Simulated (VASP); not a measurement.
# MoPd3 (Pm-3m) in VASP: further runs

Runs on MoPd3. Level: r2SCAN. Tasks: single point.

All numbers are computed with VASP 6.6.1; they aren't measurements. Logs are shortened: lines on timing, memory, paths and dates and some standing lists are left out, and cuts for length are marked.

### 1 The structure

It takes space group Pm-3m (No. 221, cubic). Conventional cell: a = 3.904 Å, b = 3.904 Å, c = 3.904 Å, α = 90.00°, β = 90.00°, γ = 90.00°. Mo (site symmetry m-3m) has 12 Pd at 2.76 Å as nearest neighbours. Pd (site symmetry 4/mmm) has 4 Mo at 2.76 Å and 8 Pd at 2.76 Å as nearest neighbours.

The cell was built by a generator and needn't be a form met in nature.

### 2 Single point, r2SCAN

Contents of POSCAR:

```
MoPd3
1.0
    3.9044821237      0.0000000000      0.0000000000
    0.0000000000      3.9044821237      0.0000000000
    0.0000000000      0.0000000000      3.9044821237
Mo Pd
1 3
Direct
    0.0000000000      0.0000000000      0.0000000000
    0.0000000000      0.5000000000      0.5000000000
    0.5000000000      0.0000000000      0.5000000000
    0.5000000000      0.5000000000      0.0000000000
```

Contents of INCAR.step1:

```
PREC = Accurate
ENCUT = 520
ISMEAR = 0
SIGMA = 0.1
LREAL = F
LASPH = T
NELM = 60
NBANDS = 30
GGA = PE
ALGO = Normal
EDIFF = 1E-4
LWAVE = T
LCHARG = F
```

Contents of INCAR.step2:

```
PREC = Accurate
ENCUT = 520
EDIFF = 1E-6
ISMEAR = 0
SIGMA = 0.1
LREAL = F
LASPH = T
NELM = 60
ALGO = Normal
ISIF = 2
LWAVE = F
LCHARG = F
METAGGA = R2SCAN
LMIXTAU = T
NBANDS = 30
ISTART = 1
```

Contents of KPOINTS:

```
regular mesh
0
Gamma
  6 6 6
```

Potentials or basis: VASP PAW PBE potentials, release 64 (Mo_sv, Pd).

The run is started by

```bash
> cat potpaw_PBE.64/Mo_sv/POTCAR potpaw_PBE.64/Pd/POTCAR > POTCAR
> cp INCAR.step1 INCAR
> mpirun -np 1 vasp_std > vasp.out
> cp INCAR.step2 INCAR
> mpirun -np 1 vasp_std > vasp.out
```

OUTCAR:

```text
PREC = Accurate
   ENCUT = 520
   EDIFF = 1E-6
   ISMEAR = 0
   LREAL = F
   LASPH = T
   NELM = 60
   ISIF = 2
   METAGGA = R2SCAN
   ISTART = 1

 ion  position               nearest neighbor table
   1  0.000  0.000  0.000-   2 2.76   3 2.76   4 2.76   2 2.76   3 2.76   2 2.76   4 2.76   2 2.76
                             3 2.76   4 2.76   3 2.76   4 2.76
   2  0.000  0.500  0.500-   1 2.76   3 2.76   4 2.76   1 2.76   4 2.76   1 2.76   3 2.76   1 2.76
                             3 2.76   4 2.76   4 2.76   3 2.76
   3  0.500  0.000  0.500-   1 2.76   2 2.76   4 2.76   1 2.76   4 2.76   2 2.76   4 2.76   4 2.76
                             1 2.76   2 2.76   1 2.76   2 2.76
   4  0.500  0.500  0.000-   1 2.76   2 2.76   3 2.76   2 2.76   3 2.76   1 2.76   3 2.76   3 2.76
                             1 2.76   2 2.76   2 2.76   1 2.76

  LATTYP: Found a simple cubic cell.
 ALAT       =     3.9044821237

  Lattice vectors:

 A1 = (   3.9044821237,   0.0000000000,   0.0000000000)
 A2 = (   0.0000000000,   3.9044821237,   0.0000000000)
 A3 = (   0.0000000000,   0.0000000000,   3.9044821237)

Analysis of symmetry for initial positions (statically):
=====================================================================
 Subroutine PRICEL returns:
 Original cell was already a primitive cell.

 Routine SETGRP: Setting up the symmetry group for a
 simple cubic supercell.

 Subroutine GETGRP returns: Found 48 space group operations
 (whereof 48 operations were pure point group operations)
 out of a pool of 48 trial point group operations.

The static configuration has the point symmetry O_h .

Analysis of symmetry for dynamics (positions and initial velocities):
=====================================================================
 Subroutine PRICEL returns:
 Original cell was already a primitive cell.

 Routine SETGRP: Setting up the symmetry group for a
 simple cubic supercell.

 Subroutine GETGRP returns: Found 48 space group operations
 (whereof 48 operations were pure point group operations)
 out of a pool of 48 trial point group operations.

The dynamic configuration has the point symmetry O_h .

 Subroutine INISYM returns: Found 48 space group operations
 (whereof 48 operations are pure point group operations),
 and found     1 'primitive' translations

----------------------------------------------------------------------------------------

                                     Primitive cell

  volume of cell :      59.5238

  direct lattice vectors                    reciprocal lattice vectors
     3.904482124  0.000000000  0.000000000     0.256115912  0.000000000  0.000000000
     0.000000000  3.904482124  0.000000000     0.000000000  0.256115912  0.000000000
     0.000000000  0.000000000  3.904482124     0.000000000  0.000000000  0.256115912

  length of vectors
     3.904482124  3.904482124  3.904482124     0.256115912  0.256115912  0.256115912

  position of ions in fractional coordinates (direct lattice)
     0.000000000  0.000000000  0.000000000
     0.000000000  0.500000000  0.500000000
     0.500000000  0.000000000  0.500000000
     0.500000000  0.500000000  0.000000000

  ion indices of the primitive-cell ions
   primitive index   ion index
                 1           1
                 2           2
                 3           3
                 4           4

----------------------------------------------------------------------------------------

 KPOINTS: regular mesh

Automatic generation of k-mesh.
 Grid dimensions read from file:
 generate k-points for:    6    6    6

 Generating k-lattice:

  Cartesian coordinates                     Fractional coordinates (reciprocal lattice)
     0.042685985  0.000000000  0.000000000     0.166666667  0.000000000  0.000000000
     0.000000000  0.042685985  0.000000000     0.000000000  0.166666667  0.000000000
     0.000000000  0.000000000  0.042685985     0.000000000  0.000000000  0.166666667

  Length of vectors
     0.042685985  0.042685985  0.042685985

  Shift w.r.t. Gamma in fractional coordinates (k-lattice)
     0.000000000  0.000000000  0.000000000

 Subroutine IBZKPT returns following result:
 ===========================================

 Found     20 irreducible k-points:

 Following reciprocal coordinates:
            Coordinates               Weight
  0.000000  0.000000  0.000000      1.000000
  0.166667  0.000000  0.000000      6.000000
  0.333333  0.000000  0.000000      6.000000
  0.500000  0.000000  0.000000      3.000000
  0.166667  0.166667  0.000000     12.000000
  0.333333  0.166667  0.000000     24.000000
[... 12 lines left out ...]
  0.500000  0.500000  0.333333      6.000000
  0.500000  0.500000  0.500000      1.000000
   k-points           NKPTS =     20   k-points in BZ     NKDIM =     20   number of bands    NBANDS=     30
   number of dos      NEDOS =    301   number of ions     NIONS =      4
   total plane-waves  NPLWV =  27000
   dimension x,y,z NGX =    30 NGY =   30 NGZ =   30
   dimension x,y,z NGXF=    60 NGYF=   60 NGZF=   60
   ions per type =               1   3
   NGX,Y,Z   is equivalent  to a cutoff of  12.77, 12.77, 12.77 a.u.
   NGXF,Y,Z  is equivalent  to a cutoff of  25.55, 25.55, 25.55 a.u.
 SYSTEM =  unknown system
   PREC   = accura    normal or accurate (medium, high low for compatibility)
   ISTART =      1    job   : 0-new  1-cont  2-samecut
   ICHARG =      0    charge: 1-file 2-atom 10-const
   ISPIN  =      1    spin polarized calculation?
   LNONCOLLINEAR =      F non collinear calculations
   LSORBIT =      F    spin-orbit coupling
   LASPH  =      T    aspherical Exc in radial PAW
   ENCUT  =  520.0 eV  38.22 Ry    6.18 a.u.   7.26  7.26  7.26*2*pi/ulx,y,z
   NELM   =     60;   NELMIN=  2; NELMDL=  0     # of ELM steps
   EDIFF  = 0.1E-05   stopping-criterion for ELM
   LREAL  =      F    real-space projection
   EDIFFG = 0.1E-04   stopping-criterion for IOM
   NSW    =      0    number of steps for IOM
   IBRION =     -1    ionic relax: 0-MD 1-quasi-New 2-CG
   NFREE  =      0    steps in history (QN), initial steepest desc. (CG)
   ISIF   =      2    stress and relaxation
   ISYM   =      2    0-nonsym 1-usesym 2-fastsym
   POTIM  = 0.5000    time-step for ionic-motion
   TEBEG  =    0.0;   TEEND  =   0.0 temperature during run
   PSTRESS=    0.0 pullay stress
   NELECT =      44.0000    total number of electrons
   NUPDOWN=      -1.0000    fix difference up-down
   EMIN   =  10.00;   EMAX   =-10.00  energy-range for DOS
   EFERMI =   0.00;   METHOD = LEGACY
   ISMEAR =     0;   SIGMA  =   0.10  broadening in eV -4-tet -1-fermi 0-gaus
   EFERMI_NEDOS =   21; number of points for ismear=-14 and -15
   IALGO  =     38    algorithm
   IMIX   =      4    mixing-type and parameters
     AMIX     =   0.40;   BMIX     =  1.00
     AMIX_MAG =   1.60;   BMIX_MAG =  1.00
  volume/ion in A,a.u.               =      14.88       100.42
  Fermi-wavevector in a.u.,A,eV,Ry     =   1.480229  2.797227 29.811430  2.191078
  Thomas-Fermi vector in A             =   2.594289
   LORBIT       =      0    0 simple, 1 ext, 2 COOP (PROOUT), +10 PAW based schemes
   METAGGA = R2SCAN    functional components
   LHFCALC =     F    Hartree Fock is set to
   AEXX    =    0.0000 exact exchange contribution
   IVDW    =     0    specifies the selected vdW correction
   LEPSILON=     F    determine dielectric tensor
   LRPA    =     F    only Hartree local field effects (RPA)
 non-spin polarized calculation
 Gauss-broadening in eV      SIGMA  =   0.10
  energy-cutoff  :      520.00
  volume of cell :       59.52
 maximum number of plane-waves:      1628
 NGX is ok and might be reduce to    30
   NGX = 15   NGY = 15   NGZ = 15

 number of electron      44.0000023 magnetization

 Free energy of the ion-electron system (eV)
  ---------------------------------------------------
  ext. energy  EPLUGINS =         0.00000000
  ---------------------------------------------------
  free energy    TOTEN  =       -94.43327014 eV

  energy without entropy =      -94.38471794  energy(sigma->0) =      -94.40899404

 E-fermi :  11.2428     XC(G=0): -14.3963

 val. band max:       11.2314860001   @ k =   0.5000   0.5000   0.1667
 cond. band min:      11.2460632893   @ k =   0.3333   0.1667   0.0000
 fundamental gap:      0.0145772892
 Fermi energy:        11.2428030899

 k-point     1 :       0.0000    0.0000    0.0000
  band No.  band energies     occupation
      1     -52.2475      2.00000
      2     -25.5853      2.00000
      3     -25.5853      2.00000
      4     -25.5853      2.00000
      5       3.0247      2.00000
      6       4.6243      2.00000
[... 22 lines left out ...]
     29      22.6967      0.00000
     30      22.6967      0.00000

 k-point     2 :       0.1667    0.0000    0.0000
  band No.  band energies     occupation
      1     -52.2471      2.00000
      2     -25.5943      2.00000
      3     -25.5865      2.00000
      4     -25.5865      2.00000
      5       3.3871      2.00000
      6       4.8251      2.00000
[... 22 lines left out ...]
     29      21.7731      0.00000
     30      22.7693      0.00000

 k-point     3 :       0.3333    0.0000    0.0000
  band No.  band energies     occupation
      1     -52.2461      2.00000
      2     -25.6121      2.00000
      3     -25.5887      2.00000
      4     -25.5887      2.00000
      5       4.3562      2.00000
      6       5.2578      2.00000
[... 22 lines left out ...]
     29      20.9219      0.00000
     30      22.3152      0.00000

 k-point     4 :       0.5000    0.0000    0.0000
  band No.  band energies     occupation
      1     -52.2456      2.00000
      2     -25.6211      2.00000
      3     -25.5899      2.00000
      4     -25.5899      2.00000
      5       5.2756      2.00000
      6       5.3389      2.00000
[... 484 lines left out ...]
     29      19.0780      0.00000
     30      19.3382      0.00000

 k-point    19 :       0.5000    0.5000    0.3333
  band No.  band energies     occupation
      1     -52.2448      2.00000
      2     -25.6066      2.00000
      3     -25.6066      2.00000
      4     -25.6019      2.00000
      5       5.0732      2.00000
      6       5.0921      2.00000
[... 22 lines left out ...]
     29      19.7199      0.00000
     30      19.8161      0.00000

 k-point    20 :       0.5000    0.5000    0.5000
  band No.  band energies     occupation
      1     -52.2448      2.00000
      2     -25.6045      2.00000
      3     -25.6045      2.00000
      4     -25.6045      2.00000
      5       4.8698      2.00000
      6       4.8698      2.00000
[... 22 lines left out ...]
     29      19.2844      0.00000
     30      19.2844      0.00000

------------------------ aborting loop because EDIFF is reached ----------------------------------------

  FORCE on cell =-STRESS in cart. coord.  units (eV):
  Direction    XX          YY          ZZ          XY          YZ          ZX
  --------------------------------------------------------------------------------------
  -------------------------------------------------------------------------------------
  Total        0.5327587      0.5327587      0.5327587      0.0000000      0.0000000      0.0000000
  in kB       14.3400551     14.3400551     14.3400551      0.0000000      0.0000000      0.0000000
  external PRESSURE =      14.3400551 kB  Pullay stress =       0.0000000 kB

 VOLUME and BASIS-vectors are now :
 -----------------------------------------------------------------------------
  energy-cutoff  :      520.00
  volume of cell :       59.52
      direct lattice vectors                 reciprocal lattice vectors
     3.904482124  0.000000000  0.000000000     0.256115912  0.000000000  0.000000000
     0.000000000  3.904482124  0.000000000     0.000000000  0.256115912  0.000000000
     0.000000000  0.000000000  3.904482124     0.000000000  0.000000000  0.256115912

 POSITION                                       TOTAL-FORCE (eV/Angst)
 -----------------------------------------------------------------------------------
      0.00000      0.00000      0.00000         0.000000      0.000000      0.000000
      0.00000      1.95224      1.95224         0.000000      0.000000      0.000000
      1.95224      0.00000      1.95224         0.000000      0.000000      0.000000
      1.95224      1.95224      0.00000         0.000000      0.000000      0.000000
 -----------------------------------------------------------------------------------
    total drift:                                0.000000      0.000000     -0.000000

  FREE ENERGIE OF THE ION-ELECTRON SYSTEM (eV)
  ---------------------------------------------------
  free  energy   TOTEN  =       -94.4332701388 eV

  energy  without entropy=      -94.3847179383  energy(sigma->0) =      -94.40899404
```

Wall time 56 s (1 thread of Intel Xeon 6975P-C (Granite Rapids), shared host); peak memory 0.19 GiB.

Results:

| Property | Result |
| --- | --- |
| Free energy | -94.4333 eV |
| Pressure | 1.4 GPa |
| Band gap on the k mesh | none (metal or under the smearing width) |

Caveat: the PAW data sets were made with another functional, which shifts forces and pressure a little.

### 3 Single point, r2SCAN

Contents of POSCAR:

```
MoPd3
1.0
    3.9067886388      0.0000000000      0.0000000000
    0.0000000000      3.9067886388      0.0000000000
    0.0000000000      0.0000000000      3.9067886388
Mo Pd
1 3
Direct
    0.0000000000      0.0000000000      0.0000000000
    0.0000000000      0.5000000000      0.5000000000
    0.5000000000      0.0000000000      0.5000000000
    0.5000000000      0.5000000000      0.0000000000
```

Contents of INCAR.step1:

```
SYSTEM = MoPd3
PREC = Accurate ; ENCUT = 520
ISMEAR = 0 ; SIGMA = 0.1
LREAL = .FALSE. ; LASPH = .TRUE.
NELM = 60 ; NBANDS = 30
GGA = PE ; ALGO = Normal
EDIFF = 1E-4 ; LWAVE = .TRUE.
LCHARG = .FALSE.
```

Contents of INCAR.step2:

```
SYSTEM = MoPd3
PREC = Accurate ; ENCUT = 520
EDIFF = 1E-6 ; ISMEAR = 0
SIGMA = 0.1 ; LREAL = .FALSE.
LASPH = .TRUE. ; NELM = 60
ALGO = Normal ; ISIF = 2
LWAVE = .FALSE. ; LCHARG = .FALSE.
METAGGA = R2SCAN ; LMIXTAU = .TRUE.
NBANDS = 30 ; ISTART = 1
```

Contents of KPOINTS:

```
regular mesh
0
G
  12 12 12
  0 0 0
```

Potentials or basis: VASP PAW PBE potentials, release 64 (Mo_sv, Pd).

The run is started by

```bash
> cat potpaw_PBE.64/Mo_sv/POTCAR potpaw_PBE.64/Pd/POTCAR > POTCAR
> cp INCAR.step1 INCAR
> mpirun -np 1 vasp_std > vasp.out
> cp INCAR.step2 INCAR
> mpirun -np 1 vasp_std > vasp.out
```

Run time: 3.4 min. Hardware: 1 thread of Intel Xeon 6975P-C (Granite Rapids), shared host; peak memory 0.27 GiB.

It converged, with:

| Quantity | Value |
| --- | --- |
| Free energy | -94.4517 eV |
| Pressure | 0.8 GPa |
| Band gap on the k mesh | none (metal or under the smearing width) |

Levels at points of the mesh, in eV from the Fermi level:
| k point | band 18 | band 19 | band 20 | band 21 | band 22 | band 23 | band 24 | band 25 | band 26 | band 27 |
| --- | --- | --- | --- | --- | --- | --- | --- | --- | --- | --- |
| (0.00, 0.00, 0.00) | -0.72 | -0.72 | -0.72 | 1.06 | 1.06 | 1.93 | 1.93 | 1.93 | 2.82 | 2.82 |
| (0.50, 0.00, 0.00) | -2.57 | -2.57 | -1.76 | -0.76 | -0.76 | -0.72 | 0.27 | 0.31 | 1.84 | 8.76 |
| (0.50, 0.50, 0.00) | -2.99 | -2.92 | -2.57 | -2.31 | -0.30 | -0.30 | 0.08 | 1.52 | 1.52 | 3.46 |
| (0.50, 0.50, 0.50) | -1.10 | -1.10 | 0.29 | 0.39 | 0.39 | 0.39 | 0.76 | 0.76 | 0.76 | 1.41 |

Caveat: the PAW data sets were made with another functional, which shifts forces and pressure a little.
